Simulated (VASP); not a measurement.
Level of theory: PBE GGA, VASP's PBE PAW potentials (set 64) (plane waves; VASP).

VASP ran on this input.

### KPOINTS
```
Automatic mesh
0
gamma
1 1 1
```

INCAR:
```
ALGO=Fast   ! Davidson, then RMM-DIIS
SYSTEM=PSi215
NELMIN=4
LASPH=.True.   ! aspherical one-centre terms
GGA=PE   ! PBE
EDIFFG=-0.03
ISMEAR=0
LWAVE=.False.
ISIF=2
NELECT=864.0
IBRION=2   ! conjugate gradients
ENCUT=400   ! plane-wave cut-off (eV)
SIGMA=0.05
EDIFF=1E-5   ! SCF stop (eV)
LCHARG=.False.
ISYM=0
PREC=Normal
NELM=100   ! most electronic steps
NSW=50   ! most ionic steps
LREAL=Auto   ! projection in real space or not
```

**POSCAR**
```
PSi215
1
   16.4056120506     0.0000000000     0.0000000000
    0.0000000000    16.4056120506     0.0000000000
   -0.0000000000    -0.0000000000    16.4056120506
Si P
215 1
Direct
  0.6666670000   0.0000000000   0.0000000000
  0.7500000000   0.0833330000   0.0833330000
  0.8333330000   0.1666670000   0.0000000000
  0.9166670000   0.2500000000   0.0833330000
  0.8333330000   0.0000000000   0.1666670000
  0.9166670000   0.0833330000   0.2500000000
  0.3333330000   0.0000000000   0.0000000000
  0.4166670000   0.0833330000   0.0833330000
  0.5000000000   0.1666670000   0.0000000000
  0.5833330000   0.2500000000   0.0833330000
  0.6666670000   0.3333330000   0.0000000000
  0.7500000000   0.4166670000   0.0833330000
  0.8333330000   0.5000000000   0.0000000000
  0.9166670000   0.5833330000   0.0833330000
  0.5000000000   0.0000000000   0.1666670000
  0.5833330000   0.0833330000   0.2500000000
  0.6666670000   0.1666670000   0.1666670000
  0.7500000000   0.2500000000   0.2500000000
  0.8333330000   0.3333330000   0.1666670000
  0.9166670000   0.4166670000   0.2500000000
  0.6666670000   0.0000000000   0.3333330000
  0.7500000000   0.0833330000   0.4166670000
  0.8333330000   0.1666670000   0.3333330000
  0.9166670000   0.2500000000   0.4166670000
  0.8333330000   0.0000000000   0.5000000000
  0.9166670000   0.0833330000   0.5833330000
  0.0000000000   0.0000000000   0.0000000000
  0.0833330000   0.0833330000   0.0833330000
  0.1666670000   0.1666670000   0.0000000000
  0.2500000000   0.2500000000   0.0833330000
  0.3333330000   0.3333330000   0.0000000000
  0.4166670000   0.4166670000   0.0833330000
  0.5000000000   0.5000000000   0.0000000000
  0.5833330000   0.5833330000   0.0833330000
  0.6666670000   0.6666670000   0.0000000000
  0.7500000000   0.7500000000   0.0833330000
  0.8333330000   0.8333330000   0.0000000000
  0.9166670000   0.9166670000   0.0833330000
  0.1666670000   0.0000000000   0.1666670000
  0.2500000000   0.0833330000   0.2500000000
  0.3333330000   0.1666670000   0.1666670000
  0.4166670000   0.2500000000   0.2500000000
  0.5000000000   0.3333330000   0.1666670000
  0.5833330000   0.4166670000   0.2500000000
  0.6666670000   0.5000000000   0.1666670000
  0.7500000000   0.5833330000   0.2500000000
  0.8333330000   0.6666670000   0.1666670000
  0.9166670000   0.7500000000   0.2500000000
  0.3333330000   0.0000000000   0.3333330000
  0.4166670000   0.0833330000   0.4166670000
  0.5000000000   0.1666670000   0.3333330000
  0.5833330000   0.2500000000   0.4166670000
  0.6666670000   0.3333330000   0.3333330000
  0.7500000000   0.4166670000   0.4166670000
  0.8333330000   0.5000000000   0.3333330000
  0.9166670000   0.5833330000   0.4166670000
  0.5000000000   0.0000000000   0.5000000000
  0.5833330000   0.0833330000   0.5833330000
  0.6666670000   0.1666670000   0.5000000000
  0.7500000000   0.2500000000   0.5833330000
  0.8333330000   0.3333330000   0.5000000000
  0.9166670000   0.4166670000   0.5833330000
  0.6666670000   0.0000000000   0.6666670000
  0.7500000000   0.0833330000   0.7500000000
  0.8333330000   0.1666670000   0.6666670000
  0.9166670000   0.2500000000   0.7500000000
  0.8333330000   0.0000000000   0.8333330000
  0.9166670000   0.0833330000   0.9166670000
  0.0000000000   0.3333330000   0.0000000000
  0.0833330000   0.4166670000   0.0833330000
  0.1666670000   0.5000000000   0.0000000000
  0.2500000000   0.5833330000   0.0833330000
  0.3333330000   0.6666670000   0.0000000000
  0.4166670000   0.7500000000   0.0833330000
  0.5000000000   0.8333330000   0.0000000000
  0.5833330000   0.9166670000   0.0833330000
  0.0000000000   0.1666670000   0.1666670000
  0.0833330000   0.2500000000   0.2500000000
  0.1666670000   0.3333330000   0.1666670000
  0.2500000000   0.4166670000   0.2500000000
  0.3333330000   0.5000000000   0.1666670000
  0.4166670000   0.5833330000   0.2500000000
  0.5000000000   0.6666670000   0.1666670000
  0.5833330000   0.7500000000   0.2500000000
  0.6666670000   0.8333330000   0.1666670000
  0.7500000000   0.9166670000   0.2500000000
  0.0000000000   0.0000000000   0.3333330000
  0.0833330000   0.0833330000   0.4166670000
  0.1666670000   0.1666670000   0.3333330000
  0.2500000000   0.2500000000   0.4166670000
  0.3306840000   0.3324450000   0.3344750000
  0.4994440000   0.5023130000   0.3355420000
  0.5833330000   0.5833330000   0.4166670000
  0.6666670000   0.6666670000   0.3333330000
  0.7500000000   0.7500000000   0.4166670000
  0.8333330000   0.8333330000   0.3333330000
  0.9166670000   0.9166670000   0.4166670000
  0.1666670000   0.0000000000   0.5000000000
  0.2500000000   0.0833330000   0.5833330000
  0.3333330000   0.1666670000   0.5000000000
  0.4166670000   0.2500000000   0.5833330000
  0.4993880000   0.3337710000   0.4976650000
  0.5833330000   0.4166670000   0.5833330000
  0.6666670000   0.5000000000   0.5000000000
  0.7500000000   0.5833330000   0.5833330000
  0.8333330000   0.6666670000   0.5000000000
  0.9166670000   0.7500000000   0.5833330000
  0.3333330000   0.0000000000   0.6666670000
  0.4166670000   0.0833330000   0.7500000000
  0.5000000000   0.1666670000   0.6666670000
  0.5833330000   0.2500000000   0.7500000000
  0.6666670000   0.3333330000   0.6666670000
  0.7500000000   0.4166670000   0.7500000000
  0.8333330000   0.5000000000   0.6666670000
  0.9166670000   0.5833330000   0.7500000000
  0.5000000000   0.0000000000   0.8333330000
  0.5833330000   0.0833330000   0.9166670000
  0.6666670000   0.1666670000   0.8333330000
  0.7500000000   0.2500000000   0.9166670000
  0.8333330000   0.3333330000   0.8333330000
  0.9166670000   0.4166670000   0.9166670000
  0.0000000000   0.6666670000   0.0000000000
  0.0833330000   0.7500000000   0.0833330000
  0.1666670000   0.8333330000   0.0000000000
  0.2500000000   0.9166670000   0.0833330000
  0.0000000000   0.5000000000   0.1666670000
  0.0833330000   0.5833330000   0.2500000000
  0.1666670000   0.6666670000   0.1666670000
  0.2500000000   0.7500000000   0.2500000000
  0.3333330000   0.8333330000   0.1666670000
  0.4166670000   0.9166670000   0.2500000000
  0.0000000000   0.3333330000   0.3333330000
  0.0833330000   0.4166670000   0.4166670000
  0.1666670000   0.5000000000   0.3333330000
  0.2500000000   0.5833330000   0.4166670000
  0.3333330000   0.6666670000   0.3333330000
  0.4166670000   0.7500000000   0.4166670000
  0.5000000000   0.8333330000   0.3333330000
  0.5833330000   0.9166670000   0.4166670000
  0.0000000000   0.1666670000   0.5000000000
  0.0833330000   0.2500000000   0.5833330000
  0.1666670000   0.3333330000   0.5000000000
  0.2500000000   0.4166670000   0.5833330000
  0.3361800000   0.5020570000   0.4983570000
  0.4166670000   0.5833330000   0.5833330000
  0.5000000000   0.6666670000   0.5000000000
  0.5833330000   0.7500000000   0.5833330000
  0.6666670000   0.8333330000   0.5000000000
  0.7500000000   0.9166670000   0.5833330000
  0.0000000000   0.0000000000   0.6666670000
  0.0833330000   0.0833330000   0.7500000000
  0.1666670000   0.1666670000   0.6666670000
  0.2500000000   0.2500000000   0.7500000000
  0.3333330000   0.3333330000   0.6666670000
  0.4166670000   0.4166670000   0.7500000000
  0.5000000000   0.5000000000   0.6666670000
  0.5833330000   0.5833330000   0.7500000000
  0.6666670000   0.6666670000   0.6666670000
  0.7500000000   0.7500000000   0.7500000000
  0.8333330000   0.8333330000   0.6666670000
  0.9166670000   0.9166670000   0.7500000000
  0.1666670000   0.0000000000   0.8333330000
  0.2500000000   0.0833330000   0.9166670000
  0.3333330000   0.1666670000   0.8333330000
  0.4166670000   0.2500000000   0.9166670000
  0.5000000000   0.3333330000   0.8333330000
  0.5833330000   0.4166670000   0.9166670000
  0.6666670000   0.5000000000   0.8333330000
  0.7500000000   0.5833330000   0.9166670000
  0.8333330000   0.6666670000   0.8333330000
  0.9166670000   0.7500000000   0.9166670000
  0.0000000000   0.8333330000   0.1666670000
  0.0833330000   0.9166670000   0.2500000000
  0.0000000000   0.6666670000   0.3333330000
  0.0833330000   0.7500000000   0.4166670000
  0.1666670000   0.8333330000   0.3333330000
  0.2500000000   0.9166670000   0.4166670000
  0.0000000000   0.5000000000   0.5000000000
  0.0833330000   0.5833330000   0.5833330000
  0.1666670000   0.6666670000   0.5000000000
  0.2500000000   0.7500000000   0.5833330000
  0.3333330000   0.8333330000   0.5000000000
  0.4166670000   0.9166670000   0.5833330000
  0.0000000000   0.3333330000   0.6666670000
  0.0833330000   0.4166670000   0.7500000000
  0.1666670000   0.5000000000   0.6666670000
  0.2500000000   0.5833330000   0.7500000000
  0.3333330000   0.6666670000   0.6666670000
  0.4166670000   0.7500000000   0.7500000000
  0.5000000000   0.8333330000   0.6666670000
  0.5833330000   0.9166670000   0.7500000000
  0.0000000000   0.1666670000   0.8333330000
  0.0833330000   0.2500000000   0.9166670000
  0.1666670000   0.3333330000   0.8333330000
  0.2500000000   0.4166670000   0.9166670000
  0.3333330000   0.5000000000   0.8333330000
  0.4166670000   0.5833330000   0.9166670000
  0.5000000000   0.6666670000   0.8333330000
  0.5833330000   0.7500000000   0.9166670000
  0.6666670000   0.8333330000   0.8333330000
  0.7500000000   0.9166670000   0.9166670000
  0.0000000000   0.8333330000   0.5000000000
  0.0833330000   0.9166670000   0.5833330000
  0.0000000000   0.6666670000   0.6666670000
  0.0833330000   0.7500000000   0.7500000000
  0.1666670000   0.8333330000   0.6666670000
  0.2500000000   0.9166670000   0.7500000000
  0.0000000000   0.5000000000   0.8333330000
  0.0833330000   0.5833330000   0.9166670000
  0.1666670000   0.6666670000   0.8333330000
  0.2500000000   0.7500000000   0.9166670000
  0.3333330000   0.8333330000   0.8333330000
  0.4166670000   0.9166670000   0.9166670000
  0.0000000000   0.8333330000   0.8333330000
  0.0833330000   0.9166670000   0.9166670000
  0.4151020000   0.4158320000   0.4171410000
```

POTCAR, in this order: Si P (PBE.64 set). Program: vasp_gam.

Question: What will the output report for the largest plane-wave count and the FFT grid (NGX, NGY, NGZ)?

Answer: 
```json
{
 "largest_plane_wave_count": "40135",
 "FFT grid (NGX, NGY, NGZ)": "80 × 80 × 80"
}
```

The cell is a supercell with a defect, built from Si (diamond): P_Si, charge +1. The run is not spin-polarised, so no state with unpaired spins was tried.
